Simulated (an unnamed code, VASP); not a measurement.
# Cross-check of TePtSe between VASP and the unnamed code

Aim: how closely do two programs agree when they are given the same cell, functional and k mesh? The cell is taken from a series of runs on this material, whose earlier steps may have relaxed, scaled, displaced or heated it; both programs get it as it stands.

Method: plane waves, with VASP 6.6.1 beside it; PBEsol, in the unnamed code.

## 1. The structure

The cell holds 3 atoms: 1 Pt, 1 Se and 1 Te. Its edges and angles: a = 3.725 Å, b = 3.725 Å, c = 30.000 Å, α = 90.0°, β = 90.0°, γ = 120.0°. Vacuum lies along c.

## 2. The unnamed code: zone-centre phonons, PBEsol, pair 1

The unnamed code runs on its PAW soft_1 files.

Second derivatives magnify differences that forces hide, and they need a tight electronic threshold.

input.yaml

```yaml
crystal:
  lattice:
    - [3.7253674149, 0.0, 0.0]
    - [-1.8626837075, 3.2262628198, 0.0]
    - [0.0, 0.0, 30.0]
  atoms:
    - { symbol: Pt, position: [0.0, 0.0, 0.3338273389] }
    - { symbol: Se, position: [0.3333333333, 0.6666666667, 0.3782001544] }
    - { symbol: Te, position: [0.6666666667, 0.3333333333, 0.2846391733] }
  periodic: [true, true, false]
kpoints:
  mp_grid: { grid: [9, 9, 1] }
hamiltonian:
  xc: pbesol
  pseudopotentials: { kind: paw, paw: { folder: soft_1 }, xc_functional: pbe }
scf:
  occupations: { method: fixed }
output:
  eigenvalues: true
phonons:
  method: dfpt
```

Started as:

```bash
> dft run input.yaml --threads 4 --pin off --max-ram 16384MiB --backend cpu --events-out ev --progress --plain --runs-dir out
```

Numbers of over 12 decimals in the logs are rounded to 6 here.

Log:

```text
Engine: dft, aarch64-unknown-linux-gnu
Pseudopotentials: kind: paw
Pseudopotential: Pt, paw, valence charge 18, recommended cutoff 420 eV (normal), soft_1/Pt.paw
Pseudopotential: Se, paw, valence charge 16, recommended cutoff 420 eV (normal), soft_1/Se.paw
Pseudopotential: Te, paw, valence charge 16, recommended cutoff 420 eV (normal), soft_1/Te.paw
Functional definition: PBEsol
  exchange = pbesol_x
  correlation = pbesol_c
Crystal: 3 atoms, lattice volume = 360.570 Å³
Basis set: ecut = 420 eV, 7085 PW (Γ), exchange–correlation on 50×50×432 points (8 copies of the dense FFT grid, shifted against one another)
Bands: 30, of which v1, the nominal top of the filled ones, is band 25 counted from 1 (24 counted from 0)
Symmetry: 6 space group operations
k-points: 25 of 81 (irreducible under 2 space group operations, time reversal used)
Non-local potential: Pt, projectors of the file, l = 0: 3, l = 1: 2, l = 2: 2, l = 3: 1
Non-local potential: Se, projectors of the file, l = 0: 2, l = 1: 2, l = 2: 3, l = 3: 1
Non-local potential: Te, projectors of the file, l = 0: 2, l = 1: 2, l = 2: 2, l = 3: 1
PAW form: soft (Blöchl's): semilocal exchange-correlation on the pseudo side does not see the compensation charge
PAW frozen core: Pt, regenerated for the run's functional, and the local potential with it (the file was generated under x = pbe(κ = 0.804, μ = 0.219515), c = pbe(β = 0.066725))
PAW frozen core: Se, regenerated for the run's functional, and the local potential with it (the file was generated under x = pbe(κ = 0.804, μ = 0.219515), c = pbe(β = 0.066725))
PAW frozen core: Te, regenerated for the run's functional, and the local potential with it (the file was generated under x = pbe(κ = 0.804, μ = 0.219515), c = pbe(β = 0.066725))
PAW one-centre angular grid: Pt, 590 points (default); XC on 64 Gauss nodes
PAW one-centre angular grid: Se, 590 points (default); XC on 64 Gauss nodes
PAW one-centre angular grid: Te, 590 points (default); XC on 64 Gauss nodes
Initial density: superposition of atomic densities (neutral atoms: chi_scale 0, normalization atom)
Initial wavefunctions: pseudopotential atomic-orbital guess
Functional: x = pbesol(κ = 0.804, μ = 0.123457), c = pbesol(β = 0.046)
SCF iter   1: F=—  HF=-24712.836576 eV  |F-HF|=—  |Δ(HF+E_count)|=         —  Δρ=3.01e-2  dr2=3.83e0  ethr=3.10e-3  ⟨swp⟩=7.1  Hψ=3439  notcnv=0  defer=73
preconditioner: auto → Resta (q_TF=auto, 1.963 Å⁻¹)  ε∞=2.0  [insulator: Δε(μ)=1.274 eV  Ē_g=9.115 eV  n_scr=36 (ndim 8)  ℏωp=9.2 eV  f_vac=0.774  ε∞_Penn≈2.0  vacuum switching on, ρ_ref=6.0e-3 e/Å³]
SCF iter   2: F=—  HF=-24712.781685 eV  |F-HF|=—  |Δ(HF+E_count)|=   5.49e-2  Δρ=1.93e-2  dr2=7.00e0  ethr=3.10e-3  ⟨swp⟩=4.8  Hψ=2034  notcnv=0  defer=73
SCF iter   3: F=—  HF=-24712.246139 eV  |F-HF|=—  |Δ(HF+E_count)|=   5.36e-1  Δρ=9.62e-3  dr2=1.90e0  ethr=3.10e-3  ⟨swp⟩=4.2  Hψ=1535  notcnv=0  defer=75
SCF iter   4: F=—  HF=-24712.098603 eV  |F-HF|=—  |Δ(HF+E_count)|=   1.48e-1  Δρ=6.98e-3  dr2=9.05e-2  ethr=3.10e-3  ⟨swp⟩=3.2  Hψ=1278  notcnv=0  defer=75
SCF iter   5: F=—  HF=-24712.080725 eV  |F-HF|=—  |Δ(HF+E_count)|=   1.79e-2  Δρ=1.57e-3  dr2=2.12e-2  ethr=1.81e-4  ⟨swp⟩=3.7  Hψ=1311  notcnv=0  defer=75
SCF iter   6: F=—  HF=-24712.079441 eV  |F-HF|=—  |Δ(HF+E_count)|=   1.28e-3  Δρ=4.08e-4  dr2=7.67e-4  ethr=4.25e-5  ⟨swp⟩=3.4  Hψ=1027  notcnv=0  defer=75
SCF iter   7: F=—  HF=-24712.079479 eV  |F-HF|=—  |Δ(HF+E_count)|=   3.78e-5  Δρ=1.14e-4  dr2=5.76e-5  ethr=1.53e-6  ⟨swp⟩=3.7  Hψ=1621  notcnv=0  defer=75
SCF iter   8: F=—  HF=-24712.079495 eV  |F-HF|=—  |Δ(HF+E_count)|=   1.65e-5  Δρ=3.33e-5  dr2=1.69e-5  ethr=1.15e-7  ⟨swp⟩=3.2  Hψ=1513  notcnv=0  defer=75
SCF iter   9: F=—  HF=-24712.079501 eV  |F-HF|=—  |Δ(HF+E_count)|=   5.62e-6  Δρ=1.08e-5  dr2=1.69e-6  ethr=3.38e-8  ⟨swp⟩=2.6  Hψ=1255  notcnv=0  defer=75
SCF iter  10: F=—  HF=-24712.079599 eV  |F-HF|=—  |Δ(HF+E_count)|=   9.80e-5  Δρ=4.98e-6  dr2=7.71e-8  ethr=3.39e-9  ⟨swp⟩=3.1  Hψ=1448  notcnv=0  defer=74
SCF iter  11: F=—  HF=-24712.079599 eV  |F-HF|=—  |Δ(HF+E_count)|=   1.47e-9  Δρ=1.08e-6  dr2=8.08e-9  ethr=1.54e-10  ⟨swp⟩=3.8  Hψ=1729  notcnv=0  defer=74
SCF iter  12: F=—  HF=-24712.079599 eV  |F-HF|=—  |Δ(HF+E_count)|=   1.34e-9  Δρ=6.96e-7  dr2=3.42e-9  ethr=1.62e-11  ⟨swp⟩=2.9  Hψ=1177  notcnv=0  defer=74
SCF iter  13: F=-24712.079599 eV  HF=-24712.079599 eV  |F-HF|=3.64e-11  |Δ(HF+E_count)|=  2.91e-11  Δρ=9.40e-8  dr2=8.20e-11  ethr=1.00e-12  ⟨swp⟩=29.0  Hψ=8755  notcnv=0
SCF 1 converged in 13 iterations: F = -24712.079599 eV  dr2 = 8.20e-11
  greatest PAW one-centre occupation: 1.000 electrons in one spin orbital (limit 2), on the Pt atom at site 0 (counted from 0), in its partial waves of l = 0
DFPT response loops at Γ: preconditioner auto → none (the input reference at scf.mixing.eps_inf says where Resta's filter doesn't serve); β = 0.50; Broyden in place of MSR1
SCF converged after 13 iterations
Free energy (F): -24712.079599 eV
Harris-Foulkes:  -24712.079599 eV  (|F-HF|=3.64e-11)
Internal energy: -24712.079599 eV  (E = F + TS)
E sigma→0 (E₀):  -24712.079599 eV
Fermi energy:    -4.940048 eV
--- Per-component energies (eV) ---
  E_band       = -1724.417614
  E_kinetic    = 882.069489
  E_local      = -120695.285913  (includes V_loc(G=0)·N_el)
  E_nonlocal   = -76.900530
  E_hartree    = 59768.604466
  E_xc         = -437.737379
  E_vxc        = -463.943815  (∫ρ·V_xc dr)
  E_paw        = -16026.799869  (= ΣΔE_a)
  E_vpaw       = -907.565457  (= ΣTr[D̂ρ^β])
  E_aug_tail   = 0.000842  (compensation charges beyond the density's cutoff)
  E_ewald      = 51872.299001
  E_core_change = 1.670294  (= ΣΔE_core)
  E_smearing   = -0.000000  (= −TS)
  E_closure    = 0.000000  (closes the sum)
  Σ components = -24712.079599   (vs F -24712.079599, Δ=0.00e0)
--- Band table (eV; the first three rows and the last of 25) ---
  k-point 0: bands = [... 21 lower, -7.1676, -5.9941, -4.9400, -4.9400, -2.1811 (-2.1811°), -2.1811 (-2.1811°), -1.2506 (-1.2510°), -0.2989, ... 1 higher]
  k-point 1: bands = [... 21 lower, -7.3497, -5.8788, -5.2699, -5.0000, -3.1519, -2.4223, -0.8854 (-0.8864°), 0.0247, ... 1 higher]
  k-point 2: bands = [... 21 lower, -7.7727, -6.0150, -5.5881, -5.3493, -4.1010, -2.7065, -0.2535 (-0.2554°), -0.0131, ... 1 higher]
  k-point 24: bands = [... 21 lower, -7.7450, -7.1797, -6.8174, -5.7065, -4.2499, -3.1344, 0.0982 (0.0982°), 0.8119, ... 1 higher]
  ° read free of the cell's end (the report's vacuum.weakly_bound_levels)
--- Phonons (Γ-DFPT): 6 representative perturbations + reference, on 25 of 81 k-points (Σ response iterations 27) ---
  k mesh reduced under 2 symmetry operations, with k and −k counted as one. Each operation leaves every solved perturbation unchanged. A smaller set is not used because it would not reduce the number of displacements times k-points to solve
  ASR residual: 1.383e-4 → 0.000e0 eV/Å²; symmetrization residual: 1.536e-4 eV/Å²
  ASR residual per site (eV/Å²): 1.38e-4 2.97e-5 7.40e-5
  Γ frequencies (cm⁻¹): 0.00 0.00 0.00 152.57 152.57 175.68 210.81 210.81 214.67
  non-analytic LO–TO correction: not included (Born effective charges unavailable; polar crystals: no LO–TO splitting at Γ)
```

Wall time 81 s (4 threads of Arm Neoverse V1, shared host); peak memory 1.4 GiB.

[end of part 1 of 3]

[Lines on the potential files, build, host, timing and source positions are cut from VASP's logs without a mark.]

[Logs are printed without paths, hosts, clocks, repeated set-up lines and the standing remarks that a program may print on its own settings, such as how far it seeks lower states.]

[Hosts, paths, dates, database ids (printed as entryN), source tags and the programs' standing remarks are cut or masked in the printed files.]

[VASP runs that did not converge can be left out without a line of their own.]
